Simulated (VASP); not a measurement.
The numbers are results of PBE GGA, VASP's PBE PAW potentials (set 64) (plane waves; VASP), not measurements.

VASP input:

File KPOINTS:
```
Automatic mesh
0
Gamma
7 7 7
0 0 0
```

### INCAR
```
! general
SYSTEM  = ZnTe
PREC    = Accurate
ENCUT   = 400   ! plane-wave cut-off (eV)
LREAL   = .False.
LASPH   = .True.

! electronic loop
EDIFF   = 1E-6
NELM    = 100
ALGO    = Normal
LMAXMIX = 4

! smearing
ISMEAR  = 0
SIGMA   = 0.05

! functional
GGA     = PE   ! PBE

! ions
IBRION  = 2
NSW     = 60
ISIF    = 3   ! ions, shape and volume
EDIFFG  = -0.01   ! ionic stop

! output
LWAVE   = .False.
LCHARG  = .False.
```

POSCAR:
```
ZnTe
1
    0.0000000000     3.0500000000     3.0500000000
    3.0500000000     0.0000000000     3.0500000000
    3.0500000000     3.0500000000     0.0000000000
Zn Te
1 1
Direct
  0.0000000000   0.0000000000   0.0000000000
  0.2500000000   0.2500000000   0.2500000000
```

POTCAR, in this order: Zn Te (PBE.64 set). Program: vasp_std.

Energy and stress use the plane-wave basis of the starting cell. Unless said otherwise, spin-orbit coupling is left out, though it shifts the bands of the heavy elements here.

Task: Estimate the energy per atom (σ→0), volume per atom, band gap (on the k-mesh).

Result: 
```yaml
energy per atom (σ→0): -2.591 eV/atom
band gap (on the k-mesh): 1.08 eV
volume_per_atom: 29.42 Å³/atom
```

### OSZICAR
```
...
DAV:   1    -0.519888018915E+01   -0.17422E-01   -0.22227E-01   630   0.895E+00    0.929E-01
DAV:   2    -0.518443123025E+01    0.14449E-01   -0.61024E-02   615   0.627E+00    0.319E-01
DAV:   3    -0.518265859500E+01    0.17726E-02   -0.16812E-03   576   0.510E-01    0.160E-01
DAV:   4    -0.518216736828E+01    0.49123E-03   -0.48988E-04   605   0.198E-01    0.595E-02
DAV:   5    -0.518214180070E+01    0.25568E-04   -0.37476E-05   651   0.677E-02    0.400E-02
DAV:   6    -0.518213156465E+01    0.10236E-04   -0.16812E-05   540   0.544E-02    0.636E-03
DAV:   7    -0.518213127710E+01    0.28755E-06   -0.17643E-06   358   0.257E-02
   3 F= -.51821313E+01 E0= -.51821313E+01  d E =-.111670E-01
```

The compound is ZnTe in the zinc blende structure. This run relaxes it. Symmetry was kept, so distortions that lower it aren't found.
